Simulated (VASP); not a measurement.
VASP ran on this input.

**INCAR**
```
SYSTEM=Sn
PREC=Accurate; ENCUT=520; LREAL=.FALSE.
LASPH=.TRUE.
EDIFF=1E-6; NELM=100; ALGO=Normal
LMAXMIX=4
ISMEAR=1; SIGMA=0.1
GGA=PE; IVDW=13
IBRION=2; NSW=60; ISIF=3
EDIFFG=-0.01
LWAVE=.FALSE.; LCHARG=.FALSE.
```

**KPOINTS**
```
K-points
0
Gamma
  9 9 9
```

### POSCAR
```
Sn
1
    0.0000000000     3.2836320838     3.2836320838
    3.2836320838     0.0000000000     3.2836320838
    3.2836320838     3.2836320838     0.0000000000
Sn
2
Direct
  0.0000000000   0.0000000000   0.0000000000
  0.2500000000   0.2500000000   0.2500000000
```

POTCAR, in this order: Sn_d (PBE.64 set). Program: vasp_std.

Translate this PBE-D4 calculation to the unnamed code.

One equivalent input (not run):
Unnamed-code input:
```yaml
crystal:
  lattice:
    - [0.0000000, 3.2836321, 3.2836321]
    - [3.2836321, 0.0000000, 3.2836321]
    - [3.2836321, 3.2836321, 0.0000000]
  atoms:
    - { symbol: Sn, position: [0.0000000, 0.0000000, 0.0000000] }
    - { symbol: Sn, position: [0.2500000, 0.2500000, 0.2500000] }
kpoints:
  mp_grid: { grid: [9, 9, 9] }
hamiltonian:
  xc: pbe
  dispersion: d4
  pseudopotentials: { kind: paw }
scf:
  occupations: { method: methfessel_paxton, width: 0.1 }
  max_iter: 100
relax:
  max_steps: 60
  f_tol: 0.01
  cell: {}
output: { forces: true, stress: true, eigenvalues: true }
```
The two are equivalent in intent, not identical: each code has its own PAW files, so the cut-off isn't converted (ENCUT is set for VASP's; basis.ecutwfc is left out, and the unnamed code then takes the one that its files recommend); the unnamed code stops its SCF on the density residual and VASP on the energy change (EDIFF).

The solid is elemental Sn in the diamond structure, grey tin, stable below 13 °C. This run relaxes it. Symmetry was kept, so distortions that lower it aren't found. The start is the result of an earlier pass.
